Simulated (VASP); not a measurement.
Level of theory: PBEsol GGA, VASP's PBE PAW potentials (set 64) (plane waves; VASP).

Input for VASP

### INCAR
```
# general
SYSTEM  = GaSe
PREC    = Accurate
ENCUT   = 400   # plane-wave cut-off (eV)
LREAL   = .FALSE.
LASPH   = .TRUE.   # aspherical one-centre terms
ICHARG  = 11   # fixed density

# electronic loop
EDIFF   = 1E-7   # SCF stop (eV)
NELM    = 100   # most electronic steps
ALGO    = Normal
LMAXMIX = 4   # l cut-off of mixed one-centre charges

# smearing
ISMEAR  = 0   # Gaussian
SIGMA   = 0.05   # width (eV)

# functional
GGA     = PS

# output
LWAVE   = .FALSE.
LCHARG  = .FALSE.
LORBIT  = 11
```

POSCAR:
```
GaSe
1
    3.7433270724     0.0000000168    -0.0000000000
   -1.8716630070     3.2418162844     0.0000000000
    0.0000000000    -0.0000000000    16.1580408241
Ga Se
4 4
Direct
  0.3333330000   0.6666670000   0.1748285232
  0.6666670000   0.3333330000   0.6748285232
  0.6666670000   0.3333330000   0.8251714768
  0.3333330000   0.6666670000   0.3251714768
  0.3333330000   0.6666670000   0.6021107317
  0.6666670000   0.3333330000   0.1021107317
  0.6666670000   0.3333330000   0.3978892683
  0.3333330000   0.6666670000   0.8978892683
```

**KPOINTS**
```
k-points along high-symmetry lines
10
Line-mode
Reciprocal
  0.000000   0.000000   0.000000 ! GAMMA
  0.500000   0.000000   0.000000 ! M

  0.500000   0.000000   0.000000 ! M
  0.333333   0.333333   0.000000 ! K

  0.333333   0.333333   0.000000 ! K
  0.000000   0.000000   0.000000 ! GAMMA

  0.000000   0.000000   0.000000 ! GAMMA
  0.000000   0.000000   0.500000 ! A

  0.000000   0.000000   0.500000 ! A
  0.500000   0.000000   0.500000 ! L

  0.500000   0.000000   0.500000 ! L
  0.333333   0.333333   0.500000 ! H

  0.333333   0.333333   0.500000 ! H
  0.000000   0.000000   0.500000 ! A

  0.500000   0.000000   0.500000 ! L
  0.500000   0.000000   0.000000 ! M

  0.333333   0.333333   0.500000 ! H
  0.333333   0.333333   0.000000 ! K
```

POTCAR, in this order: Ga_d Se (PBE.64 set). Program: vasp_std. Read from the step before: CHGCAR.

The resulting files:

File OUTCAR:
```
 ion  position               nearest neighbor table
   1  0.333  0.667  0.175-   4 2.43   6 2.46   6 2.46   6 2.46
   2  0.667  0.333  0.675-   3 2.43   5 2.46   5 2.46   5 2.46
   3  0.667  0.333  0.825-   2 2.43   8 2.46   8 2.46   8 2.46
   4  0.333  0.667  0.325-   1 2.43   7 2.46   7 2.46   7 2.46
   5  0.333  0.667  0.602-   2 2.46   2 2.46   2 2.46
   6  0.667  0.333  0.102-   1 2.46   1 2.46   1 2.46
   7  0.667  0.333  0.398-   4 2.46   4 2.46   4 2.46
   8  0.333  0.667  0.898-   3 2.46   3 2.46   3 2.46
  LATTYP: Found a hexagonal cell.
 ALAT       =     3.7433270724
 C/A-ratio  =     4.3164918565
 Subroutine PRICEL returns:
 Original cell was already a primitive cell.
 Subroutine GETGRP returns: Found 24 space group operations
The static configuration has the point symmetry D_3d.
 The point group associated with its full space group is D_6h.
The dynamic configuration has the point symmetry D_3d.
 Subroutine INISYM returns: Found 24 space group operations
   k-points           NKPTS =     90   k-points in BZ     NKDIM =     90   number of bands    NBANDS=     45
   number of dos      NEDOS =    301   number of ions     NIONS =      8
   total plane-waves  NPLWV =  62208
   dimension x,y,z NGX =    24 NGY =   24 NGZ =  108
   dimension x,y,z NGXF=    48 NGYF=   48 NGZF=  216
   ions per type =               4   4
...
```

**OSZICAR**
```
       N       E                     dE             d eps       ncg     rms          rms(c)
DAV:   1     0.663043025491E+03    0.66304E+03   -0.30440E+04  8535   0.204E+03
DAV:   2     0.800754756352E+02   -0.58297E+03   -0.56810E+03  8784   0.548E+02
DAV:   3    -0.236373744400E+02   -0.10371E+03   -0.99408E+02  9791   0.166E+02
DAV:   4    -0.305185676811E+02   -0.68812E+01   -0.68028E+01  9627   0.440E+01
DAV:   5    -0.307730010255E+02   -0.25443E+00   -0.25356E+00 10173   0.789E+00
DAV:   6    -0.307809958914E+02   -0.79949E-02   -0.79928E-02 11299   0.146E+00
DAV:   7    -0.307811756957E+02   -0.17980E-03   -0.17979E-03 11836   0.197E-01
DAV:   8    -0.307811777932E+02   -0.20975E-05   -0.20974E-05 11467   0.231E-02
DAV:   9    -0.307811778456E+02   -0.52440E-07   -0.52493E-07  8931   0.318E-03
   1 F= -.30781178E+02 E0= -.30781178E+02  d E =-.239720E-15
```

File OUTCAR:
```
 val. band max:        3.2323333610   @ k =   0.0000   0.0000   0.0000

 cond. band min:       4.2046216863   @ k =   0.0000   0.0000   0.0000



 k-point     1 :       0.0000    0.0000    0.0000
  band No.  band energies     occupation
      1     -11.8626      2.00000
      2     -11.8619      2.00000
      3     -11.7316      2.00000
      4     -11.7316      2.00000
      5     -11.7316      2.00000
      6     -11.7315      2.00000
      7     -11.6672      2.00000
      8     -11.6672      2.00000
      9     -11.6672      2.00000
     10     -11.6672      2.00000
     11     -11.6662      2.00000
     12     -11.6662      2.00000
     13     -11.6661      2.00000
     14     -11.6661      2.00000
     15     -11.5303      2.00000
     16     -11.5183      2.00000
     17     -11.5074      2.00000
     18     -11.5074      2.00000
     19     -11.5073      2.00000
     20     -11.5073      2.00000
     21     -11.0338      2.00000
     22     -10.8636      2.00000
     23     -10.7937      2.00000
     24     -10.6145      2.00000
     25      -3.8846      2.00000
     26      -3.5198      2.00000
     27      -1.4725      2.00000
     28      -0.4470      2.00000
     29       1.6515      2.00000
     30       1.8814      2.00000
     31       1.8814      2.00000
     32       1.9873      2.00000
     33       1.9873      2.00000
     34       2.0079      2.00000
     35       2.0080      2.00000
     36       2.1197      2.00000
     37       2.1197      2.00000
     38       3.2323      2.00000
     39       4.2046      0.00000
     40       5.1407      0.00000
     41       5.4297      0.00000
     42       5.5311      0.00000
     43       7.2371      0.00000
     44       7.2648      0.00000
     45       7.3138      0.00000

 k-point     2 :       0.0556    0.0000    0.0000
  band No.  band energies     occupation
      1     -11.8631      2.00000
      2     -11.8623      2.00000
      3     -11.7434      2.00000
      4     -11.7417      2.00000
...
```

The density is held fixed in this step, so its total energy and stress have no physical meaning. Without a dispersion term in the relaxation, distances and binding between the weakly bound layers, chains or molecules are unreliable, and so is what depends on them.

The structure was generated: GaSe was put into the beta-GaS type (P6_3/mmc), a phase also known from measurement. It was relaxed first, which changed the volume by +9 %.
